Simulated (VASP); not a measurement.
Method: PBE GGA, VASP's PBE PAW potentials (set 64) (plane waves; VASP 6.6.1).

Input for VASP

POSCAR:
```
CdSiP2
1
   -2.7524950000     2.7524950000     5.4243240000
    2.7524950000    -2.7524950000     5.4243240000
    2.7524950000     2.7524950000    -5.4243240000
Cd Si P
2 2 4
Direct
  0.7500000000   0.2500000000   0.5000000000
  0.0000000000   0.0000000000   0.0000000000
  0.2500000000   0.7500000000   0.5000000000
  0.5000000000   0.5000000000   0.0000000000
  0.1324000000   0.1250000000   0.5074000000
  0.6176000000   0.6250000000   0.4926000000
  0.3750000000   0.8676000000   0.9926000000
  0.8750000000   0.3824000000   0.0074000000
```

INCAR:
```
ISMEAR = 0   ! Gaussian
EDIFF = 1E-6   ! SCF stop (eV)
ENCUT = 300
PREC = Accurate
SYSTEM = CdSiP2
LWAVE = .FALSE.
LCHARG = .FALSE.
NELM = 100
LREAL = .FALSE.   ! projection in real space or not
LASPH = .TRUE.
LMAXMIX = 4
ISIF = 2
SIGMA = 0.136
GGA = PE   ! PBE
ALGO = Normal   ! blocked Davidson
```

KPOINTS:
```
Regular mesh
0
G
  5 5 5
0 0 0
```

POTCAR, in this order: Cd Si P (PBE.64 set). Program: vasp_std.

The resulting files:

OUTCAR:
```
 ion  position               nearest neighbor table
   1  0.750  0.250  0.500-   8 2.40   5 2.40   6 2.40   7 2.40
   2  0.000  0.000  0.000-   5 2.40   7 2.40   8 2.40   6 2.40
   3  0.250  0.750  0.500-   5 2.35   6 2.35   7 2.35   8 2.35
   4  0.500  0.500  0.000-   5 2.35   6 2.35   7 2.35   8 2.35
   5  0.132  0.125  0.507-   3 2.35   4 2.35   1 2.40   2 2.40
   6  0.618  0.625  0.493-   3 2.35   4 2.35   2 2.40   1 2.40
   7  0.375  0.868  0.993-   3 2.35   4 2.35   1 2.40   2 2.40
   8  0.875  0.382  0.007-   3 2.35   4 2.35   2 2.40   1 2.40
  LATTYP: Found a body centered tetragonal cell.
 ALAT       =     5.5049900000
 C/A-ratio  =     1.9706934981
 Subroutine PRICEL returns:
 Original cell was already a primitive cell.
 Subroutine GETGRP returns: Found  8 space group operations
The static configuration has the point symmetry S_4 .
 The point group associated with its full space group is D_2d.
The dynamic configuration has the point symmetry S_4 .
 Subroutine INISYM returns: Found  8 space group operations
 Subroutine IBZKPT returns following result:
 Found     18 irreducible k-points:

 Following reciprocal coordinates:
            Coordinates               Weight
  0.000000  0.000000  0.000000      1.000000
  0.200000  0.000000 -0.000000      8.000000
  0.400000  0.000000 -0.000000      8.000000
  0.200000  0.200000 -0.000000      8.000000
  0.400000  0.200000 -0.000000     16.000000
 -0.400000  0.200000  0.000000     16.000000
 -0.200000  0.200000  0.000000      4.000000
  0.400000  0.400000 -0.000000      8.000000
 -0.400000  0.400000  0.000000      4.000000
  0.200000  0.200000  0.200000      8.000000
 -0.200000  0.200000  0.200000      4.000000
 -0.400000  0.400000  0.200000      8.000000
 -0.200000  0.400000  0.200000      8.000000
 -0.400000 -0.400000  0.200000      8.000000
 -0.200000 -0.400000  0.200000      8.000000
 -0.200000 -0.200000  0.200000      2.000000
 -0.400000  0.400000  0.400000      4.000000
 -0.400000 -0.400000  0.400000      2.000000
   k-points           NKPTS =     18   k-points in BZ     NKDIM =     18   number of bands    NBANDS=     31
   number of dos      NEDOS =    301   number of ions     NIONS =      8
   total plane-waves  NPLWV =  64000
   dimension x,y,z NGX =    40 NGY =   40 NGZ =   40
   dimension x,y,z NGXF=    80 NGYF=   80 NGZF=   80
   ions per type =               2   2   4
   PREC   = accura    normal or accurate (medium, high low for compatibility)
   ISTART =      0    job   : 0-new  1-cont  2-samecut
   ICHARG =      2    charge: 1-file 2-atom 10-const
   ISPIN  =      1    spin polarized calculation?
   LNONCOLLINEAR =      F non collinear calculations
   LSORBIT =      F    spin-orbit coupling
   INIWAV =      1    electr: 0-lowe 1-rand  2-diag
   ENCUT  =  300.0 eV  22.05 Ry    4.70 a.u.   9.43  9.43  9.43*2*pi/ulx,y,z
   NELM   =    100;   NELMIN=  2; NELMDL= -5     # of ELM steps
   EDIFF  = 0.1E-05   stopping-criterion for ELM
   LREAL  =      F    real-space projection
   NLSPLINE    = F    spline interpolate recip. space projectors
   LMAXMIX     =    4 max onsite mixed and CHGCAR
   VOSKOWN=      0    Vosko Wilk Nusair interpolation
   EDIFFG = 0.1E-04   stopping-criterion for IOM
   NSW    =      0    number of steps for IOM
   NBLOCK =      1;   KBLOCK =      1    inner block; outer block
   IBRION =     -1    ionic relax: 0-MD 1-quasi-New 2-CG
   NFREE  =      0    steps in history (QN), initial steepest desc. (CG)
   ISIF   =      2    stress and relaxation
   ISYM   =      2    0-nonsym 1-usesym 2-fastsym
   TEIN   =    0.0    initial temperature
   TEBEG  =    0.0;   TEEND  =   0.0 temperature during run
   SMASS  =  -3.00    Nose mass-parameter (am)
   PSTRESS=    0.0 pullay stress
   NELECT =      52.0000    total number of electrons
   EFERMI =   0.00;   METHOD = LEGACY
...
```

File OSZICAR:
```
       N       E                     dE             d eps       ncg     rms          rms(c)
DAV:   1     0.206983618616E+03    0.20698E+03   -0.17893E+04  1124   0.963E+02
DAV:   2    -0.240929768761E+02   -0.23108E+03   -0.22598E+03  1302   0.255E+02
DAV:   3    -0.355692399656E+02   -0.11476E+02   -0.11421E+02  1368   0.573E+01
DAV:   4    -0.357337435175E+02   -0.16450E+00   -0.16416E+00  1298   0.691E+00
DAV:   5    -0.357378572515E+02   -0.41137E-02   -0.41121E-02  1371   0.949E-01    0.160E+01
DAV:   6    -0.344467850558E+02    0.12911E+01   -0.33872E+00  1301   0.200E+01    0.116E+01
DAV:   7    -0.343485348287E+02    0.98250E-01   -0.16694E+00  1312   0.656E+00    0.421E+00
DAV:   8    -0.343352205071E+02    0.13314E-01   -0.19781E-01  1284   0.462E+00    0.107E+00
DAV:   9    -0.343347214757E+02    0.49903E-03   -0.22118E-02  1354   0.183E+00    0.266E-01
DAV:  10    -0.343346989614E+02    0.22514E-04   -0.23632E-03  1298   0.399E-01    0.819E-02
DAV:  11    -0.343348614628E+02   -0.16250E-03   -0.10200E-03  1348   0.266E-01    0.618E-02
DAV:  12    -0.343348432162E+02    0.18247E-04   -0.25102E-04  1298   0.177E-01    0.398E-02
DAV:  13    -0.343348629110E+02   -0.19695E-04   -0.30903E-05  1333   0.475E-02    0.201E-02
DAV:  14    -0.343348608040E+02    0.21070E-05   -0.13435E-05  1347   0.443E-02    0.214E-03
DAV:  15    -0.343348610124E+02   -0.20841E-06   -0.26963E-06  1046   0.104E-02
   1 F= -.34334861E+02 E0= -.34334861E+02  d E =-.203112E-10
```

### OUTCAR
```
------------------------ aborting loop because EDIFF is reached ----------------------------------------
  FORCE on cell =-STRESS in cart. coord.  units (eV):
  Direction    XX          YY          ZZ          XY          YZ          ZX
  --------------------------------------------------------------------------------------
  Total        5.9415015      5.9415015      4.8882974      0.0000000      0.0000000      0.0000000
  in kB       57.9092717     57.9092717     47.6441425      0.0000000      0.0000000      0.0000000
  external PRESSURE =      54.4875620 kB  Pullay stress =       0.0000000 kB
  volume of cell :      164.38
      direct lattice vectors                 reciprocal lattice vectors
    -2.752495000  2.752495000  5.424324000     0.000000000  0.181653373  0.092177385
     2.752495000 -2.752495000  5.424324000     0.181653373  0.000000000  0.092177385
     2.752495000  2.752495000 -5.424324000     0.181653373  0.181653373  0.000000000
  FREE ENERGIE OF THE ION-ELECTRON SYSTEM (eV)
  ---------------------------------------------------
  free  energy   TOTEN  =       -34.3348610124 eV

  energy  without entropy=      -34.3348610124  energy(sigma->0) =      -34.33486101
```
(Selected blocks of OUTCAR.)

**OUTCAR**
```
 val. band max:        4.6347141907   @ k =   0.0000   0.0000   0.0000

 cond. band min:       5.8460377043   @ k =  -0.4000   0.4000   0.4000


 Fermi energy:         5.1994609511

 k-point     1 :       0.0000    0.0000    0.0000
  band No.  band energies     occupation
      1      -8.2042      2.00000
      2      -6.1742      2.00000
      3      -6.1742      2.00000
      4      -6.1464      2.00000
      5      -4.3395      2.00000
      6      -4.2207      2.00000
      7      -4.1682      2.00000
      8      -4.1682      2.00000
      9      -3.9824      2.00000
     10      -3.8838      2.00000
     11      -3.8204      2.00000
     12      -3.3181      2.00000
     13      -3.2962      2.00000
     14      -3.2049      2.00000
     15      -3.2049      2.00000
     16      -1.8999      2.00000
     17      -0.2566      2.00000
     18       0.3912      2.00000
     19       0.3912      2.00000
     20       0.7193      2.00000
     21       1.0946      2.00000
     22       2.0930      2.00000
     23       2.0930      2.00000
     24       4.5165      2.00000
     25       4.5165      2.00000
     26       4.6347      2.00000
     27       5.8849      0.00000
     28       6.2654      0.00000
     29       6.5918      0.00000
     30       7.5536      0.00000
     31       7.5536      0.00000

 k-point     2 :       0.2000    0.0000   -0.0000
  band No.  band energies     occupation
      1      -8.0436      2.00000
      2      -6.3485      2.00000
      3      -6.2306      2.00000
      4      -6.1824      2.00000
      5      -4.3010      2.00000
      6      -4.2276      2.00000
      7      -4.2219      2.00000
      8      -4.1455      2.00000
      9      -3.9528      2.00000
     10      -3.9149      2.00000
     11      -3.8084      2.00000
     12      -3.6456      2.00000
     13      -3.4580      2.00000
     14      -3.3178      2.00000
     15      -2.7754      2.00000
     16      -1.6484      2.00000
     17      -0.2123      2.00000
...
```

At this cut-off the stress carries a Pulay error, which pulls relaxed volumes low.

The structure was generated: CdSiP2 was put into an ordered model structure, which need not be its known phase. The cell was not relaxed at this level.
